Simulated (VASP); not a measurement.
Output of a VASP run:

OSZICAR:
```
       N       E                     dE             d eps       ncg     rms          rms(c)
DAV:   1     0.165665447527E+03    0.16567E+03   -0.15149E+04  1260   0.220E+03
DAV:   2    -0.332683438496E+02   -0.19893E+03   -0.19656E+03  1260   0.442E+02
DAV:   3    -0.530654368127E+02   -0.19797E+02   -0.19696E+02  1420   0.150E+02
DAV:   4    -0.536934766507E+02   -0.62804E+00   -0.62746E+00  1442   0.298E+01
DAV:   5    -0.537144280033E+02   -0.20951E-01   -0.20951E-01  1714   0.511E+00    0.470E+00
DAV:   6    -0.496139390581E+02    0.41005E+01   -0.13887E+00  1362   0.217E+01    0.228E+00
DAV:   7    -0.490160322388E+02    0.59791E+00   -0.51323E-01  1320   0.890E+00    0.892E-01
DAV:   8    -0.495489320463E+02   -0.53290E+00   -0.37986E-01  1272   0.595E+00    0.380E-01
DAV:   9    -0.494784167847E+02    0.70515E-01   -0.21366E-02  1288   0.133E+00    0.264E-01
DAV:  10    -0.494766739357E+02    0.17428E-02   -0.26378E-03  1298   0.540E-01    0.235E-01
DAV:  11    -0.494823797836E+02   -0.57058E-02   -0.49623E-03  1266   0.784E-01    0.508E-02
DAV:  12    -0.494897653693E+02   -0.73856E-02   -0.25871E-03  1276   0.541E-01    0.314E-02
DAV:  13    -0.494903004555E+02   -0.53509E-03   -0.12539E-04  1388   0.102E-01    0.276E-02
DAV:  14    -0.494909976487E+02   -0.69719E-03   -0.36302E-04  1260   0.213E-01    0.701E-03
DAV:  15    -0.494909617217E+02    0.35927E-04   -0.42009E-05  1288   0.677E-02    0.437E-03
DAV:  16    -0.494910207299E+02   -0.59008E-04   -0.23356E-05  1260   0.409E-02    0.121E-03
DAV:  17    -0.494910250436E+02   -0.43137E-05   -0.11635E-06  1062   0.128E-02    0.142E-03
DAV:  18    -0.494910249837E+02    0.59819E-07   -0.47027E-08   632   0.320E-03
   1 F= -.49491025E+02 E0= -.49491000E+02  d E =-.494910E+02
       N       E                     dE             d eps       ncg     rms          rms(c)
DAV:   1    -0.494930493424E+02   -0.20243E-02   -0.45331E-02  1394   0.375E+00    0.242E-01
DAV:   2    -0.494914184341E+02    0.16309E-02   -0.28120E-03  1612   0.926E-01    0.110E-01
DAV:   3    -0.494910162349E+02    0.40220E-03   -0.11329E-03  1624   0.566E-01    0.175E-02
DAV:   4    -0.494909674828E+02    0.48752E-04   -0.12248E-04  1260   0.113E-01    0.405E-03
DAV:   5    -0.494910399656E+02   -0.72483E-04   -0.33930E-05  1260   0.572E-02    0.250E-03
DAV:   6    -0.494910115185E+02    0.28447E-04   -0.15490E-05  1260   0.414E-02    0.278E-03
DAV:   7    -0.494910345466E+02   -0.23028E-04   -0.41640E-06   980   0.215E-02    0.940E-04
DAV:   8    -0.494910401025E+02   -0.55559E-05   -0.23453E-06   980   0.154E-02    0.253E-04
DAV:   9    -0.494910415246E+02   -0.14221E-05   -0.22226E-07   634   0.689E-03    0.421E-04
DAV:  10    -0.494910409846E+02    0.54009E-06   -0.48715E-08   630   0.308E-03
   2 F= -.49491041E+02 E0= -.49491019E+02  d E =-.160008E-04
```

OUTCAR:
```
------------------------ aborting loop because EDIFF is reached ----------------------------------------
  FORCE on cell =-STRESS in cart. coord.  units (eV):
  Direction    XX          YY          ZZ          XY          YZ          ZX
  --------------------------------------------------------------------------------------
  Total        0.0162477      0.0162477      0.0162477      0.0000000     -0.0000000     -0.0000000
  in kB        0.3682142      0.3682142      0.3682142      0.0000000     -0.0000000     -0.0000000
  external PRESSURE =       0.3682142 kB  Pullay stress =       0.0000000 kB
  volume of cell :       70.70
      direct lattice vectors                 reciprocal lattice vectors
    -0.000000000  3.281890734  3.281890734    -0.152351203  0.152351203  0.152351203
     3.281890734  0.000000000  3.281890734     0.152351203 -0.152351203  0.152351203
     3.281890734  3.281890734 -0.000000000     0.152351203  0.152351203 -0.152351203
 POSITION                                       TOTAL-FORCE (eV/Angst)
 -----------------------------------------------------------------------------------
      3.28189      3.28189      3.28189         0.000000     -0.000000      0.000000
      4.92284      4.92284      4.92284        -0.000000      0.000000     -0.000000
 -----------------------------------------------------------------------------------
    total drift:                                0.000000      0.000000      0.000000
  FREE ENERGIE OF THE ION-ELECTRON SYSTEM (eV)
  ---------------------------------------------------
  free  energy   TOTEN  =       -49.4910409846 eV

  energy  without entropy=      -49.4909760552  energy(sigma->0) =      -49.49101934

 reached required accuracy - stopping structural energy minimisation
```
(Selected blocks of OUTCAR.)

POSCAR:
```
Sn
1
    0.0000000000     3.2847496222     3.2847496222
    3.2847496222     0.0000000000     3.2847496222
    3.2847496222     3.2847496222     0.0000000000
Sn
2
Direct
  0.5000000000   0.5000000000   0.5000000000
  0.7500000000   0.7500000000   0.7500000000
```

Reconstruct the remaining input files.

One answer among several that fit: the input of the run itself, r2SCAN meta-GGA, plane waves, VASP's PBE PAW potentials (set 64).

### KPOINTS
```
Automatic mesh
0
Gamma
9 9 9
0 0 0
```

**INCAR**
```
! general
SYSTEM   =  Sn
PREC     =  Accurate
ENCUT    =  480
LREAL    =  F
LASPH    =  T

! electronic loop
EDIFF    =  1E-6
NELM     =  100
ALGO     =  Normal
LMAXMIX  =  4
LMIXTAU  =  T

! smearing
ISMEAR   =  1
SIGMA    =  0.1

! functional
METAGGA  =  R2SCAN

! ions
IBRION   =  2
NSW      =  60
ISIF     =  3
EDIFFG   =  -0.01

! output
LWAVE    =  F
LCHARG   =  F
```

POTCAR, in this order: Sn_d (PBE.64 set). Program: vasp_std.

The compound is Sn in the diamond structure, grey tin, stable below 13 °C. This run relaxes it. Symmetry was kept, so distortions that lower it aren't found. The start is the result of an earlier pass.
